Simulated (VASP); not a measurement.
# ZrS₂ (space group P-3m1): computed properties

These are LDA (Ceperley-Alder, Perdew-Zunger), VASP's LDA PAW potentials (set 64) (plane waves; VASP) values and carry that method's errors.

```
Property                                                                                            Result
-----------------------------------------------  ---------------------------------------------------------
space group                                                                                    P-3m1 (164)
cell                                             a = b = 3.600 Å, c = 5.643 Å, α = β = 90.00°, γ = 120.00°
volume per atom                                                                             21.11 Å^3/atom
band gap (over mesh and band path)                                                                 0.46 eV
smallest direct gap (over mesh and band path)                                                      1.28 eV
band-edge character without spin-orbit coupling                                           indirect, Γ to L
band gap with spin-orbit coupling                                                                  0.44 eV
density                                                                                         4.07 g/cm³
```

ZrS2 is modelled in the trigonal space group P-3m1 (No. 164), the CdI2 type structure, Pearson symbol hP3. Conventional cell: a = b = 3.600 Å, c = 5.643 Å, α = β = 90.00°, γ = 120.00°. Zr on 1a has 6 S at 2.535 Å (octahedral). S on 2d is surrounded by 3 Zr at 2.535 Å (trigonal pyramidal). (Neighbours: up to the widest gap in distance over summed covalent radii, below 1.35, at either atom; cation-cation and far metal-metal contacts left out.)

The structure comes from a computed database's ZrS2 entry (P-3m1); how it stands against other phases isn't given here. It was relaxed first, which changed the volume by -11 %. Symmetry was kept, so distortions that lower it aren't found.
